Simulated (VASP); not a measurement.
# K(110): what the settings do to the work function, part 4 of 4

How far does the level below the vacuum of K(110) depend on the numerical settings, and how far on the functional?

VASP 6.6.1, plane waves and PAW; the level of theory is named at each step.

So far, highest filled level below the vacuum (eV): step 2 (the base run, PBE) 2.37; step 11 (a lower cutoff, ENCUT 210, PBE) 2.37; step 13 (another smearing width, SIGMA 0.02, PBE) 2.38; step 14 (another smearing width, SIGMA 0.4, PBE) 2.37; step 16 (another level, functional LDA, disp none) 2.51.

### Step 17. Another level, functional PBEsol, disp none

This step: PBEsol; plane waves and PAW (K_pv) (VASP 6.6.1).

The input, INCAR:

```
SYSTEM = K
PREC = Normal
ENCUT = 350
EDIFF = 1E-06
NELM = 120
ISMEAR = 1
SIGMA = 0.1
LREAL = .FALSE.
ALGO = Normal
GGA = PS
NBANDS = 31
LORBIT = 11
LWAVE = .FALSE.
LCHARG = .FALSE.
KPAR = 4
IDIPOL = 3
LDIPOL = .TRUE.
DIPOL = 0.5 0.5 0.5
LVHAR = .TRUE.
LVACPOTAV = .TRUE.
```

The input, POSCAR:

```
K
1.0
    3.6981684656     -2.6150000000      0.0000000000
    3.6981684656      2.6150000000      0.0000000000
    0.0000000000      0.0000000000     40.1890107936
K
7
Direct
    0.0000000000      0.0000000000      0.2239418145
    0.5000000000      0.5000000000      0.3159612097
    0.0000000000      0.0000000000      0.4079806048
    0.5000000000      0.5000000000      0.5000000000
    0.0000000000      0.0000000000      0.5920193952
    0.5000000000      0.5000000000      0.6840387903
    0.0000000000      0.0000000000      0.7760581855
```

The input, KPOINTS:

```
Automatic mesh
0
Gamma
6 6 1
0 0 0
```

The projector-augmented-wave data sets are K_pv (PBE family, release 64).

The run is started by

```console
$ mpirun -np 4 vasp_std
```

What it wrote:

```text
[banner, memory and clock lines left out]
running    4 mpi-ranks, on    1 nodes
[...]
[... a notice as in an earlier step ...]

 LDA part: xc-table for (Slater+PW92), standard interpolation
 POSCAR, INCAR and KPOINTS ok, starting setup
[...]
entering main loop
       N       E                     dE             d eps       ncg     rms          rms(c)
DAV:   1     0.106578572944E+03    0.10658E+03   -0.16969E+04  1118   0.830E+02
DAV:   2    -0.420078877295E+01   -0.11078E+03   -0.10574E+03   911   0.172E+02
DAV:   3    -0.755148225011E+01   -0.33507E+01   -0.31986E+01  1015   0.256E+01
DAV:   4    -0.764682174898E+01   -0.95339E-01   -0.94997E-01  1001   0.393E+00
[...]
DAV:  22    -0.746048206486E+01   -0.27306E-05   -0.94253E-08   480   0.855E-04    0.188E-04
DAV:  23    -0.746048418315E+01   -0.21183E-05   -0.10680E-07   480   0.561E-04    0.160E-04
DAV:  24    -0.746048466398E+01   -0.48082E-06   -0.24552E-08   487   0.361E-04
 [... a notice as in an earlier step ...]

   1 F= -.74604847E+01 E0= -.74600766E+01  d E =-.122411E-02
```

It took 89 s on 4 MPI ranks of AMD EPYC 7R43, shared host; peak memory 1.5 GiB.

From OUTCAR (step 17):

```text
  Total       -0.0681384     -0.3996178     -0.0777667      0.0000000      0.0000000      0.0000000
  in kB       -0.1404452     -0.8236823     -0.1602908      0.0000000      0.0000000      0.0000000
  external PRESSURE =      -0.3748061 kB  Pullay stress =       0.0000000 kB

 POSITION                                       TOTAL-FORCE (eV/Angst)
 -----------------------------------------------------------------------------------
      0.00000      0.00000      9.00000         0.000000      0.000000     -0.001041
      3.69817      0.00000     12.69817        -0.000000      0.000000      0.010495
      0.00000      0.00000     16.39634         0.000000      0.000000     -0.007881
      3.69817      0.00000     20.09451         0.000000     -0.000000     -0.000000
      0.00000      0.00000     23.79267         0.000000      0.000000      0.007881
      3.69817      0.00000     27.49084        -0.000000      0.000000     -0.010495
      0.00000      0.00000     31.18901         0.000000      0.000000      0.001041
 -----------------------------------------------------------------------------------
    total drift:                                0.000000      0.000000      0.000000

  FREE ENERGIE OF THE ION-ELECTRON SYSTEM (eV)
  ---------------------------------------------------
  free  energy   TOTEN  =        -7.4604846640 eV

  energy  without entropy=       -7.4592605587  energy(sigma->0) =       -7.46007663

[... 2 parts as in an earlier step ...]

[... 1 further part left out ...]
[key lines of the parts left out:]
E-fermi :  -1.5726
```

The PAW data sets were made with PBE, which is usual practice but a small mismatch for other functionals.

Against the base run its depth below the vacuum changes by +0.02 eV.

### Step 18. Another level, functional RPBE, disp none

This step: RPBE; plane waves and PAW (K_pv) (VASP 6.6.1).

Edit INCAR of step 17 so:

```diff
@@ -9,3 +9,3 @@
 ALGO = Normal
-GGA = PS
+GGA = RP
 NBANDS = 31
```

POSCAR is that of step 17.

KPOINTS is that of step 17.

The run is started by

```console
$ mpirun -np 4 vasp_std
```

What it wrote:

```text
[... set-up lines as in an earlier step ...]
 entering main loop
       N       E                     dE             d eps       ncg     rms          rms(c)
DAV:   1     0.107116551734E+03    0.10712E+03   -0.17048E+04  1118   0.830E+02
DAV:   2    -0.276934756472E+01   -0.10989E+03   -0.10487E+03   911   0.172E+02
DAV:   3    -0.612913522708E+01   -0.33598E+01   -0.32049E+01  1000   0.254E+01
DAV:   4    -0.622843860573E+01   -0.99303E-01   -0.98914E-01  1001   0.401E+00
[...]
DAV:  21    -0.610366976904E+01   -0.25996E-05   -0.10594E-07   480   0.115E-03    0.245E-04
DAV:  22    -0.610367489760E+01   -0.51286E-05   -0.39983E-07   515   0.896E-04    0.216E-04
DAV:  23    -0.610367563600E+01   -0.73841E-06   -0.39241E-08   501   0.411E-04
 [... a notice as in an earlier step ...]

   1 F= -.61036756E+01 E0= -.61032442E+01  d E =-.129441E-02
```

Wall time 89 s (4 MPI ranks); peak memory 1.5 GiB.

From OUTCAR (step 18):

```text
  Total        1.4315793      1.0929928      1.2149658      0.0000000      0.0000000      0.0000000
  in kB        2.9507356      2.2528496      2.5042571      0.0000000      0.0000000      0.0000000
  external PRESSURE =       2.5692808 kB  Pullay stress =       0.0000000 kB

 POSITION                                       TOTAL-FORCE (eV/Angst)
 -----------------------------------------------------------------------------------
      0.00000      0.00000      9.00000        -0.000000     -0.000000     -0.058325
      3.69817      0.00000     12.69817        -0.000000     -0.000000      0.008683
      0.00000      0.00000     16.39634        -0.000000     -0.000000     -0.006961
      3.69817      0.00000     20.09451         0.000000      0.000000      0.000000
      0.00000      0.00000     23.79267        -0.000000     -0.000000      0.006961
      3.69817      0.00000     27.49084         0.000000     -0.000000     -0.008683
      0.00000      0.00000     31.18901        -0.000000     -0.000000      0.058325
 -----------------------------------------------------------------------------------
    total drift:                                0.000000      0.000000      0.000000

  FREE ENERGIE OF THE ION-ELECTRON SYSTEM (eV)
  ---------------------------------------------------
  free  energy   TOTEN  =        -6.1036756360 eV

  energy  without entropy=       -6.1023812289  energy(sigma->0) =       -6.10324417

[... 2 parts as in an earlier step ...]

[... 1 further part left out ...]
[key lines of the parts left out:]
E-fermi :  -1.4267
```

Against the base run its depth below the vacuum changes by -0.08 eV.

### Step 19. Another level, functional optB88-vdW, disp nonlocal

This step: optB88-vdW; plane waves and PAW (K_pv) (VASP 6.6.1).

Edit INCAR of step 18 so:

```diff
@@ -9,3 +9,8 @@
 ALGO = Normal
-GGA = RP
+GGA = BO
+AGGAC = 0
+LUSE_VDW = .TRUE.
+PARAM1 = 0.1833333333
+PARAM2 = 0.22
+LASPH = .TRUE.
 NBANDS = 31
```

POSCAR is that of step 18.

KPOINTS is that of step 18.

The run is started by

```console
$ mpirun -np 4 vasp_std
```

What it wrote:

```text
[banner, memory and clock lines left out]
running    4 mpi-ranks, on    1 nodes
[...]
|                                                                             |
|               ----> ADVICE to this user running VASP <----                  |
|                                                                             |
|     You have switched on vdW-DFT.                                           |
|     This routine was written and supplied by Jiri Klimes. We recommend      |
|     that you carefully read and cite the following publications:            |
|       J. Klimes, D.R. Bowler, A. Michelides                                 |
|          J. Phys.: Cond Matt. 22 022201 (2010)                              |
|       J. Klimes, D.R. Bowler, A. Michelides                                 |
|          Phys. Rev. B. 83, 195131 (2011)                                    |
|     and references therein.                                                 |
|                                                                             |

 [... a notice as in an earlier step ...]

 LDA part: xc-table for (Slater+PW92), standard interpolation
 POSCAR, INCAR and KPOINTS ok, starting setup
[...]
entering main loop
       N       E                     dE             d eps       ncg     rms          rms(c)
DAV:   1     0.120669846318E+03    0.12067E+03   -0.17017E+04  1118   0.830E+02
DAV:   2     0.106335052507E+02   -0.11004E+03   -0.10499E+03   911   0.171E+02
DAV:   3     0.729953896571E+01   -0.33340E+01   -0.31873E+01  1000   0.251E+01
DAV:   4     0.719665100425E+01   -0.10289E+00   -0.10249E+00  1001   0.398E+00
[...]
DAV:  24     0.734346590169E+01   -0.14011E-04   -0.11248E-05   596   0.272E-03    0.227E-04
DAV:  25     0.734346254096E+01   -0.33607E-05   -0.16667E-06   501   0.201E-03    0.603E-05
DAV:  26     0.734346171335E+01   -0.82761E-06   -0.74824E-07   494   0.120E-03
 [... a notice as in an earlier step ...]

   1 F= 0.73434617E+01 E0= 0.73437131E+01  d E =-.754101E-03
```

Run time: 7.5 min. Hardware: 4 MPI ranks; peak memory 3.6 GiB; 30 min of CPU time.

Parts of OUTCAR (step 19):

```text
  Total       -0.4362153     -0.7592860     -0.3374409      0.0000000      0.0000000      0.0000000
  in kB       -0.8991161     -1.5650214     -0.6955247      0.0000000      0.0000000      0.0000000
  external PRESSURE =      -1.0532208 kB  Pullay stress =       0.0000000 kB

 POSITION                                       TOTAL-FORCE (eV/Angst)
 -----------------------------------------------------------------------------------
      0.00000      0.00000      9.00000        -0.000000      0.000000      0.003810
      3.69817      0.00000     12.69817        -0.000000      0.000000      0.019355
      0.00000      0.00000     16.39634         0.000000      0.000000     -0.010617
      3.69817      0.00000     20.09451         0.000000     -0.000000     -0.000000
      0.00000      0.00000     23.79267        -0.000000      0.000000      0.010617
      3.69817      0.00000     27.49084        -0.000000      0.000000     -0.019355
      0.00000      0.00000     31.18901         0.000000      0.000000     -0.003810
 -----------------------------------------------------------------------------------
    total drift:                                0.000000      0.000000      0.000000

  FREE ENERGIE OF THE ION-ELECTRON SYSTEM (eV)
  ---------------------------------------------------
  free  energy   TOTEN  =         7.3434617134 eV

  energy  without entropy=        7.3442158148  energy(sigma->0) =        7.34371308

[... 2 parts as in an earlier step ...]

[... 1 further part left out ...]
[key lines of the parts left out:]
E-fermi :  -1.6353
```

Against the base run its depth below the vacuum changes by +0.15 eV.

### Step 20. Another level, functional r2SCAN, disp none

This step: r2SCAN; plane waves and PAW (K_pv) (VASP 6.6.1).

Edit INCAR of step 19 so:

```diff
@@ -9,7 +9,3 @@
 ALGO = Normal
-GGA = BO
-AGGAC = 0
-LUSE_VDW = .TRUE.
-PARAM1 = 0.1833333333
-PARAM2 = 0.22
+METAGGA = R2SCAN
 LASPH = .TRUE.
```

POSCAR is that of step 19.

KPOINTS is that of step 19.

The run is started by

```console
$ mpirun -np 4 vasp_std
```

What it wrote:

```text
[banner, memory and clock lines left out]
running    4 mpi-ranks, on    1 nodes
[...]
[... a notice as in an earlier step ...]

 LDA part: xc-table for (None), standard interpolation
 POSCAR, INCAR and KPOINTS ok, starting setup
[...]
entering main loop
       N       E                     dE             d eps       ncg     rms          rms(c)
DAV:   1     0.735774884299E+02    0.73577E+02   -0.17447E+04  1118   0.851E+02
DAV:   2    -0.423435765105E+02   -0.11592E+03   -0.11067E+03   911   0.180E+02
DAV:   3    -0.457166693315E+02   -0.33731E+01   -0.32170E+01  1000   0.259E+01
DAV:   4    -0.458162108268E+02   -0.99541E-01   -0.99161E-01   985   0.412E+00
[...]
DAV:  21    -0.414807718374E+02   -0.40879E-05   -0.30410E-07   522   0.219E-03    0.279E-04
DAV:  22    -0.414807788379E+02   -0.70005E-05   -0.12213E-06   523   0.256E-03    0.225E-04
DAV:  23    -0.414807792853E+02   -0.44733E-06   -0.99245E-08   508   0.152E-03
 [... a notice as in an earlier step ...]

   1 F= -.41480779E+02 E0= -.41480386E+02  d E =-.117979E-02
```

Run time: 5.2 min. Hardware: 4 MPI ranks; peak memory 1.6 GiB.

From OUTCAR (step 20):

```text
  Total        0.7902465      0.4196269      0.6560461     -0.0000000      0.0000000      0.0000000
  in kB        1.6288365      0.8649246      1.3522259     -0.0000000      0.0000000      0.0000000
  external PRESSURE =       1.2819957 kB  Pullay stress =       0.0000000 kB

 POSITION                                       TOTAL-FORCE (eV/Angst)
 -----------------------------------------------------------------------------------
      0.00000      0.00000      9.00000         0.000000      0.000000     -0.029630
      3.69817      0.00000     12.69817        -0.000000      0.000000      0.002093
      0.00000      0.00000     16.39634        -0.000000      0.000000     -0.007433
      3.69817      0.00000     20.09451        -0.000000     -0.000000      0.000000
      0.00000      0.00000     23.79267        -0.000000      0.000000      0.007433
      3.69817      0.00000     27.49084        -0.000000      0.000000     -0.002093
      0.00000      0.00000     31.18901         0.000000      0.000000      0.029630
 -----------------------------------------------------------------------------------
    total drift:                                0.000000      0.000000      0.000000

  FREE ENERGIE OF THE ION-ELECTRON SYSTEM (eV)
  ---------------------------------------------------
  free  energy   TOTEN  =       -41.4807792853 eV

  energy  without entropy=      -41.4795994995  energy(sigma->0) =      -41.48038602

[... 2 parts as in an earlier step ...]

[... 1 further part left out ...]
[key lines of the parts left out:]
E-fermi :  -1.4911
```

Against the base run its depth below the vacuum changes by -0.01 eV.

### Step 21. Side by side

Times are for 4 MPI ranks of AMD EPYC 7R43, shared host. The runs compared:

```csv
no.,functional,highest filled level below the vacuum (eV),time,memory (GiB)
1,LDA,2.508,76 s,1.2
2,PBEsol,2.394,89 s,1.5
3,RPBE,2.296,89 s,1.5
4,optB88-vdW,2.522,7.5 min,3.6
5,r2SCAN,2.359,5.2 min,1.6
```

### Step 22. All runs together

This step: slab, study of settings, base PBE; plane waves and PAW (VASP 6.6.1).

No new run; the numbers come from the runs before.

Numbers from this step:

| Property | Result |
| --- | --- |
| highest filled level below the vacuum | 2.373 eV |

Energies of other functionals are not comparable and are left out. All runs:

```csv
change from the base run,level below the vacuum (eV),shift (eV),energy change (meV/atom),core seconds
base,2.373,0,0,364
mesh 3 x 3,2.349,-0.024,-42,104
mesh 3 x 3,2.349,-0.024,-42,112
mesh 9 x 9,2.376,0.003,-6.8,508
vacuum 5 A,-,-,-17.7,152
vacuum 8 A,-,-,-1.3,256
vacuum 24 A,2.375,0.002,0,400
cutoff 210 eV,2.374,0.001,-0.1,144
cutoff 280 eV,2.374,0.001,-0.1,248
smearing 0.02 eV,2.379,0.006,0.2,332
smearing 0.4 eV,2.369,-0.004,-0.7,344
LDA,2.508,0.134,-,304
PBEsol,2.394,0.02,-,356
RPBE,2.296,-0.077,-,356
optB88-vdW,2.522,0.149,-,1792
r2SCAN,2.359,-0.014,-,1236
```

### Step 23. What came out

```yaml
highest_filled_level_below_the_vacuum: 2.37 eV
```

**Reading.** The base run puts the highest filled level 2.37 eV below the vacuum at the upper face. Among the meshes tried the largest shift is -0.02 eV (mesh 3 x 3, at 0.29 times the cost). The vacuum widths shift it by about 0.01 eV or less. The lower cutoffs shift it by about 0.01 eV or less. The smearing widths shift it by about 0.01 eV or less. With vacuum 5 A and vacuum 8 A no flat vacuum forms, so no level is given there, and the line on vacuum widths holds for the others alone. The functionals span 0.23 eV, from RPBE to optB88-vdW. The program warns that it found no field-free region at its default tolerance, also in runs whose level could not be checked against a flat part of the potential; that adds doubt to those levels. The thickness of the slab was not varied, and the small cell can't reconstruct. Costs come from a shared host, and the base run also writes a finer density of states, so small ratios mean little. All runs hold the atoms as cut and share one family of PAW data sets, so relaxation and each functional's own lattice are left out. LASPH is on in the runs with optB88-vdW and r2SCAN and off in those with LDA, PBE, PBEsol and RPBE, so these rows differ in more than the functional.

[Lines on the potential files, build, host, timing and source positions are cut from VASP's logs without a mark.]

[Logs are printed without paths, hosts, clocks, repeated set-up lines and the standing remarks that a program may print on its own settings, such as how far it seeks lower states.]

[Hosts, paths, dates, database ids (printed as entryN), source tags and the programs' standing remarks are cut or masked in the printed files.]

[Runs that stopped without an error message from VASP are left out.]

[In band tables of VASP the shares of atoms and orbitals are scaled to a sum of 1 inside the atoms' spheres.]
